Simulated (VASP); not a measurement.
Method: PBEsol GGA, VASP's PBE PAW potentials (set 64) (plane waves; VASP).

VASP ran on this input.

### INCAR
```
# general
SYSTEM  = AlNi3
PREC    = Accurate
ENCUT   = 300
LREAL   = .FALSE.
LASPH   = .TRUE.

# electronic loop
EDIFF   = 1E-6
NELM    = 100
ALGO    = Normal
LMAXMIX = 4

# smearing
ISMEAR  = 0
SIGMA   = 0.136

# functional
GGA     = PS

# spin
ISPIN   = 2

# ions
ISIF    = 2

# output
LWAVE   = .FALSE.
LCHARG  = .FALSE.
LORBIT  = 11

# other
LDIPOL  = .TRUE.
IDIPOL  = 3
DIPOL   = 0.5 0.5 0.5
```

**KPOINTS**
```
Automatic mesh
0
Gamma
  7 5 1
0 0 0
```

File POSCAR:
```
AlNi3
1
    3.4878200000     0.0000000000     0.0000000000
    0.0000000000     4.9325220000     0.0000000000
    0.0000000000     0.0000000000    16.2279110000
Al Ni
3 9
Direct
  0.0000000000   0.6250000000   0.3848620000
  0.0000000000   0.1250000000   0.5383750000
  0.0000000000   0.6250000000   0.6918890000
  0.5000000000   0.3750000000   0.3081110000
  0.0000000000   0.1250000000   0.3848620000
  0.5000000000   0.8750000000   0.3081110000
  0.5000000000   0.8750000000   0.4616190000
  0.0000000000   0.6250000000   0.5383750000
  0.5000000000   0.3750000000   0.4616190000
  0.5000000000   0.3750000000   0.6151320000
  0.0000000000   0.1250000000   0.6918890000
  0.5000000000   0.8750000000   0.6151320000
```

POTCAR, in this order: Al Ni (PBE.64 set). Program: vasp_std. The INCAR's line for the spin-polarised start is left out here.

The resulting files:

OUTCAR:
```
 ion  position               nearest neighbor table
   1  0.000  0.625  0.385-   5 2.47   5 2.47   6 2.47   4 2.47   4 2.47   6 2.47   9 2.47   7 2.47
                             7 2.47   9 2.47   8 2.49
   2  0.000  0.125  0.538-   8 2.47   8 2.47   9 2.47   7 2.47   7 2.47   9 2.47  12 2.47  10 2.47
                            10 2.47  12 2.47   5 2.49  11 2.49
   3  0.000  0.625  0.692-  11 2.47  11 2.47  12 2.47  10 2.47  10 2.47  12 2.47   8 2.49
   4  0.500  0.375  0.308-   6 2.47   6 2.47   1 2.47   5 2.47   1 2.47   5 2.47   9 2.49
   5  0.000  0.125  0.385-   1 2.47   1 2.47   6 2.47   4 2.47   4 2.47   6 2.47   9 2.47   7 2.47
                             7 2.47   9 2.47   2 2.49
   6  0.500  0.875  0.308-   4 2.47   4 2.47   5 2.47   1 2.47   1 2.47   5 2.47   7 2.49
   7  0.500  0.875  0.462-   9 2.47   9 2.47   2 2.47   8 2.47   2 2.47   8 2.47   1 2.47   5 2.47
                             5 2.47   1 2.47   6 2.49  12 2.49
   8  0.000  0.625  0.538-   2 2.47   2 2.47   9 2.47   7 2.47   7 2.47   9 2.47  12 2.47  10 2.47
                            10 2.47  12 2.47   1 2.49   3 2.49
   9  0.500  0.375  0.462-   7 2.47   7 2.47   8 2.47   2 2.47   2 2.47   8 2.47   1 2.47   5 2.47
                             5 2.47   1 2.47   4 2.49  10 2.49
  10  0.500  0.375  0.615-  12 2.47  12 2.47   8 2.47  11 2.47   2 2.47   3 2.47   2 2.47   3 2.47
                             8 2.47  11 2.47   9 2.49
  11  0.000  0.125  0.692-   3 2.47   3 2.47  12 2.47  10 2.47  10 2.47  12 2.47   2 2.49
  12  0.500  0.875  0.615-  10 2.47  10 2.47   8 2.47   2 2.47  11 2.47   3 2.47   2 2.47   3 2.47
                             8 2.47  11 2.47   7 2.49
  LATTYP: Found a simple orthorhombic cell.
 ALAT       =     3.4878200000
 B/A-ratio  =     1.4142134629
 C/A-ratio  =     4.6527375266
 Subroutine PRICEL returns:
 Original cell was already a primitive cell.
 Subroutine GETGRP returns: Found  4 space group operations
The static configuration has the point symmetry C_1h.
 The point group associated with its full space group is C_2v.
The dynamic configuration has the point symmetry C_1h.
The overall configuration has the point symmetry C_1h.
 Subroutine INISYM returns: Found  4 space group operations
 Subroutine IBZKPT returns following result:
 Found     12 irreducible k-points:

 Following reciprocal coordinates:
            Coordinates               Weight
  0.000000  0.000000  0.000000      1.000000
  0.142857  0.000000  0.000000      2.000000
  0.285714  0.000000  0.000000      2.000000
  0.428571  0.000000  0.000000      2.000000
  0.000000  0.200000  0.000000      2.000000
  0.142857  0.200000  0.000000      4.000000
  0.285714  0.200000  0.000000      4.000000
  0.428571  0.200000  0.000000      4.000000
  0.000000  0.400000  0.000000      2.000000
  0.142857  0.400000  0.000000      4.000000
  0.285714  0.400000  0.000000      4.000000
  0.428571  0.400000  0.000000      4.000000
   k-points           NKPTS =     12   k-points in BZ     NKDIM =     12   number of bands    NBANDS=     68
   number of dos      NEDOS =    301   number of ions     NIONS =     12
   total plane-waves  NPLWV =  53760
   dimension x,y,z NGX =    20 NGY =   28 NGZ =   96
   dimension x,y,z NGXF=    40 NGYF=   56 NGZF=  192
   ions per type =               3   9
   PREC   = accura    normal or accurate (medium, high low for compatibility)
   ISTART =      0    job   : 0-new  1-cont  2-samecut
   ICHARG =      2    charge: 1-file 2-atom 10-const
   ISPIN  =      2    spin polarized calculation?
   LNONCOLLINEAR =      F non collinear calculations
   LSORBIT =      F    spin-orbit coupling
   INIWAV =      1    electr: 0-lowe 1-rand  2-diag
   ENCUT  =  300.0 eV  22.05 Ry    4.70 a.u.   4.93  6.97 22.92*2*pi/ulx,y,z
   NELM   =    100;   NELMIN=  2; NELMDL= -5     # of ELM steps
   EDIFF  = 0.1E-05   stopping-criterion for ELM
   LREAL  =      F    real-space projection
   NLSPLINE    = F    spline interpolate recip. space projectors
   LMAXMIX     =    4 max onsite mixed and CHGCAR
   VOSKOWN=      0    Vosko Wilk Nusair interpolation
   EDIFFG = 0.1E-04   stopping-criterion for IOM
   NSW    =      0    number of steps for IOM
   NBLOCK =      1;   KBLOCK =      1    inner block; outer block
   IBRION =     -1    ionic relax: 0-MD 1-quasi-New 2-CG
   NFREE  =      0    steps in history (QN), initial steepest desc. (CG)
...
```

### OSZICAR
```
       N       E                     dE             d eps       ncg     rms          rms(c)
DAV:   1     0.570146476342E+03    0.57015E+03   -0.31380E+04  3296   0.105E+03
DAV:   2    -0.301359501499E+02   -0.60028E+03   -0.56805E+03  3276   0.288E+02
DAV:   3    -0.774791102357E+02   -0.47343E+02   -0.44959E+02  3576   0.110E+02
DAV:   4    -0.785012004225E+02   -0.10221E+01   -0.10166E+01  3728   0.168E+01
DAV:   5    -0.785318553904E+02   -0.30655E-01   -0.30648E-01  4344   0.219E+00    0.404E+01
DAV:   6    -0.106512613295E+03   -0.27981E+02   -0.28099E+02  3888   0.238E+02    0.679E+01
DAV:   7    -0.839441131621E+02    0.22569E+02   -0.15789E+02  4200   0.143E+02    0.501E+01
DAV:   8    -0.719808559283E+02    0.11963E+02   -0.85918E+01  3888   0.115E+02    0.407E+01
DAV:   9    -0.705978674182E+02    0.13830E+01   -0.88866E+01  3796   0.918E+01    0.327E+01
DAV:  10    -0.656715095948E+02    0.49264E+01   -0.41927E+01  4188   0.823E+01    0.226E+01
DAV:  11    -0.626277400921E+02    0.30438E+01   -0.15760E+01  3984   0.680E+01    0.163E+01
DAV:  12    -0.622626851547E+02    0.36505E+00   -0.85923E+00  3780   0.465E+01    0.133E+01
DAV:  13    -0.619772584216E+02    0.28543E+00   -0.55327E+00  3500   0.344E+01    0.963E+00
DAV:  14    -0.629477741271E+02   -0.97052E+00   -0.23648E+00  4000   0.224E+01    0.120E+01
DAV:  15    -0.626414487251E+02    0.30633E+00   -0.25223E+00  3560   0.292E+01    0.102E+01
DAV:  16    -0.630614843880E+02   -0.42004E+00   -0.39867E+00  3708   0.302E+01    0.970E+00
DAV:  17    -0.635766876106E+02   -0.51520E+00   -0.80674E-01  3488   0.131E+01    0.438E+00
DAV:  18    -0.652118907144E+02   -0.16352E+01   -0.14978E+00  3744   0.950E+00    0.413E+00
DAV:  19    -0.657728056600E+02   -0.56091E+00   -0.94266E-01  3604   0.965E+00    0.279E+00
DAV:  20    -0.662340325186E+02   -0.46123E+00   -0.86581E-01  3472   0.583E+00    0.119E+00
DAV:  21    -0.664781796569E+02   -0.24415E+00   -0.30504E-01  3492   0.402E+00    0.130E+00
DAV:  22    -0.666698507504E+02   -0.19167E+00   -0.18858E-01  3504   0.325E+00    0.708E-01
DAV:  23    -0.668205285396E+02   -0.15068E+00   -0.10055E-01  3468   0.152E+00    0.367E-01
DAV:  24    -0.669551545923E+02   -0.13463E+00   -0.44329E-02  3456   0.939E-01    0.333E-01
DAV:  25    -0.670406524386E+02   -0.85498E-01   -0.29436E-02  3480   0.735E-01    0.342E-01
DAV:  26    -0.671109601844E+02   -0.70308E-01   -0.12080E-02  3416   0.511E-01    0.216E-01
DAV:  27    -0.671649465180E+02   -0.53986E-01   -0.14453E-02  3448   0.486E-01    0.164E-01
DAV:  28    -0.671923989173E+02   -0.27452E-01   -0.41343E-03  3504   0.414E-01    0.111E-01
DAV:  29    -0.672115709712E+02   -0.19172E-01   -0.31075E-03  3620   0.328E-01    0.139E-01
DAV:  30    -0.672163105181E+02   -0.47395E-02   -0.87317E-04  3468   0.130E-01    0.137E-01
DAV:  31    -0.672168882711E+02   -0.57775E-03   -0.16665E-04  3524   0.897E-02    0.906E-02
DAV:  32    -0.672170994956E+02   -0.21122E-03   -0.63770E-05  3648   0.665E-02    0.429E-02
DAV:  33    -0.672172485994E+02   -0.14910E-03   -0.58789E-05  3504   0.447E-02    0.149E-02
DAV:  34    -0.672173729462E+02   -0.12435E-03   -0.32638E-05  3472   0.420E-02    0.337E-02
DAV:  35    -0.672173970908E+02   -0.24145E-04   -0.15830E-05  3424   0.364E-02    0.217E-02
DAV:  36    -0.672174385540E+02   -0.41463E-04   -0.60955E-06  3184   0.128E-02    0.213E-02
DAV:  37    -0.672175077759E+02   -0.69222E-04   -0.78120E-06  3192   0.161E-02    0.124E-02
DAV:  38    -0.672175324195E+02   -0.24644E-04   -0.32980E-06  2768   0.143E-02    0.349E-03
DAV:  39    -0.672175429311E+02   -0.10512E-04   -0.20424E-06  2644   0.549E-03    0.295E-03
DAV:  40    -0.672175434788E+02   -0.54762E-06   -0.13586E-07  2328   0.441E-03
   1 F= -.67217543E+02 E0= -.67157352E+02  d E =-.120384E+00  mag=     2.1005
```

### OUTCAR
```
------------------------ aborting loop because EDIFF is reached ----------------------------------------
  FORCE on cell =-STRESS in cart. coord.  units (eV):
  Direction    XX          YY          ZZ          XY          YZ          ZX
  --------------------------------------------------------------------------------------
  Total       -4.3346299     -2.4790326     -2.9215397      0.0000000      0.0000000      0.0000000
  in kB      -24.8757908    -14.2267959    -16.7662782      0.0000000      0.0000000      0.0000000
  external PRESSURE =     -18.6229550 kB  Pullay stress =       0.0000000 kB
  volume of cell :      279.18
      direct lattice vectors                 reciprocal lattice vectors
     3.487820000  0.000000000  0.000000000     0.286712044  0.000000000  0.000000000
     0.000000000  4.932522000  0.000000000     0.000000000  0.202736045  0.000000000
     0.000000000  0.000000000 16.227911000     0.000000000  0.000000000  0.061622226
 POSITION                                       TOTAL-FORCE (eV/Angst)
 -----------------------------------------------------------------------------------
      0.00000      3.08283      6.24551         0.000000      0.000000     -0.457422
      0.00000      0.61657      8.73670         0.000000      0.000000      0.105409
      0.00000      3.08283     11.22791         0.000000      0.000000     -0.311498
      1.74391      1.84970      5.00000         0.000000     -0.010605      0.635090
      0.00000      0.61657      6.24551         0.000000      0.000000     -0.603085
      1.74391      4.31596      5.00000         0.000000      0.010605      0.635090
      1.74391      4.31596      7.49111         0.000000     -0.077790     -0.146981
      0.00000      3.08283      8.73670         0.000000      0.000000     -0.090524
      1.74391      1.84970      7.49111         0.000000      0.077790     -0.146981
      1.74391      1.84970      9.98231         0.000000      0.070062      0.463832
      0.00000      0.61657     11.22791         0.000000      0.000000     -0.546763
      1.74391      4.31596      9.98231         0.000000     -0.070062      0.463832
 -----------------------------------------------------------------------------------
    total drift:                               -0.000000      0.000000      0.000008
  FREE ENERGIE OF THE ION-ELECTRON SYSTEM (eV)
  ---------------------------------------------------
  free  energy   TOTEN  =       -67.2175434788 eV

  energy  without entropy=      -67.0971598011  energy(sigma->0) =      -67.15735164

 total charge

# of ion       s       p       d       tot
------------------------------------------
    1        0.413   0.413   0.000   0.827
    2        0.409   0.420   0.000   0.830
    3        0.455   0.339   0.000   0.794
    4        0.472   0.314   8.392   9.179
    5        0.508   0.520   8.367   9.395
    6        0.472   0.314   8.392   9.179
    7        0.517   0.564   8.396   9.476
    8        0.519   0.568   8.396   9.482
    9        0.517   0.564   8.396   9.476
   10        0.515   0.538   8.385   9.439
   11        0.475   0.346   8.398   9.219
   12        0.515   0.538   8.385   9.439
--------------------------------------------------
tot          5.787   5.439  75.507  86.733

 magnetization (x)

# of ion       s       p       d       tot
------------------------------------------
    1       -0.001  -0.009   0.000  -0.009
    2       -0.000  -0.006   0.000  -0.006
    3       -0.002  -0.007   0.000  -0.009
    4        0.001  -0.000   0.345   0.346
    5       -0.003  -0.009   0.294   0.282
    6        0.001  -0.000   0.345   0.346
    7       -0.002  -0.010   0.251   0.239
    8       -0.003  -0.009   0.205   0.194
    9       -0.002  -0.010   0.251   0.239
   10        0.000  -0.006   0.167   0.160
   11       -0.001   0.003   0.197   0.199
   12        0.000  -0.006   0.167   0.160
--------------------------------------------------
tot         -0.012  -0.069   2.222   2.142
```
(Selected blocks of OUTCAR.)

At this cut-off the stress carries a Pulay error, which pulls relaxed volumes low. The cell holds a wide vacuum, so values per volume refer to the whole cell. The run has a spin-polarised start.

The cell is an unrelaxed slab, with vacuum, of the well-known ordered fcc-type intermetallic AlNi3 (usually written Ni3Al). One face is all nickel and the other mixes aluminium and nickel, so the moments and forces are those of this slab, not of the bulk compound.
